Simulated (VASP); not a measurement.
Here is the system:

```
CELL_PARAMETERS angstrom
      2.45408     0.00000     0.00000
     -0.81803     2.31373     0.00000
      0.00000     0.00000    28.83669
ATOMIC_POSITIONS crystal
  Fe 0.50000 0.50000 0.29163
  Fe 0.00000 0.00000 0.36084
  Fe 0.50000 0.50000 0.43070
  Fe 0.00000 0.00000 0.50000
  Fe 0.50000 0.50000 0.56930
  Fe 0.00000 0.00000 0.63916
  Fe 0.50000 0.50000 0.70837
```
Starting moments (μB, in the order of the record's atoms Fe Fe Fe Fe Fe Fe Fe): 2.5 2.5 2.5 2.5 2.5 2.5 2.5.

Computed with PBE GGA, VASP's PBE PAW potentials (set 64) (plane waves; VASP). Settings: PREC = Normal, 400 eV cut-off, 12×12×1 Γ-centred mesh, first-order Methfessel-Paxton smearing of 0.10 eV, potentials Fe.

Question: Estimate the cell moment, energy per atom (σ→0), band gap (on the k-mesh) with the smallest direct gap where there is one.

Answer: 
```json
{
 "band gap (on the k-mesh)": "none (metal, semimetal or under 0.01 eV)",
 "cell_moment": "16.33 μB",
 "energy per atom (σ→0)": "-7.995 eV/atom"
}
```

Question: Give the moment on each site (PAW-sphere projection).

Answer: 
```
site  moment (μB)
----  -----------
Fe1          2.52
Fe2          2.30
Fe3          2.21
Fe4          2.16
Fe5          2.21
Fe6          2.30
Fe7          2.52
```

The absolute energy has meaning only against runs of the same code, potentials and settings.

The cell is a thin slab with vacuum, built from Fe (bcc): (110) face.
